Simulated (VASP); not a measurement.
A run of VASP 6.6.1:

File INCAR:

```
SYSTEM = LuCo3B2
PREC = Accurate
ENCUT = 520
EDIFF = 1E-6
ISMEAR = -1
SIGMA = 0.1
LREAL = .False.
LASPH = .True.
NELM = 100
ALGO = Normal
ISIF = 2
LWAVE = .False.
LCHARG = .False.
GGA = PE
NBANDS = 38
```

File KPOINTS:

```
regular mesh
0
Gamma
  5 5 8
  0 0 0
```

The input POSCAR:

```
LuCo3B2
1.0
    2.4644240000      4.2685040000      0.0000000000
   -2.4644240000      4.2685040000      0.0000000000
    0.0000000000      0.0000000000      3.0917310000
B Co Lu
2 3 1
Direct
    0.3333000000      0.3334000000      0.0000000000
    0.6666000000      0.6667000000      0.0000000000
    0.5000000000      0.5000000000      0.5000000000
    0.5000000000      0.0000000000      0.5000000000
    0.0000000000      0.5000000000      0.5000000000
    0.0000000000      0.0000000000      0.0000000000
```

Potentials or basis: VASP PAW PBE potentials, release 64 (B, Co, Lu).

Launch:

```sh
$ cat potpaw_PBE.64/B/POTCAR potpaw_PBE.64/Co/POTCAR potpaw_PBE.64/Lu/POTCAR > POTCAR
$ mpirun -np 1 vasp_std > vasp.out
```

Hardware: 1 thread of Intel(R) Xeon(R) Platinum 8559C (Emerald Rapids) (shared host).

How long does it take, and how much memory?

Run time: 110 s on 1 thread of Intel(R) Xeon(R) Platinum 8559C (Emerald Rapids), with other jobs on the host, peak memory 0.27 GiB. Counts: scf iterations 18, k points 45.
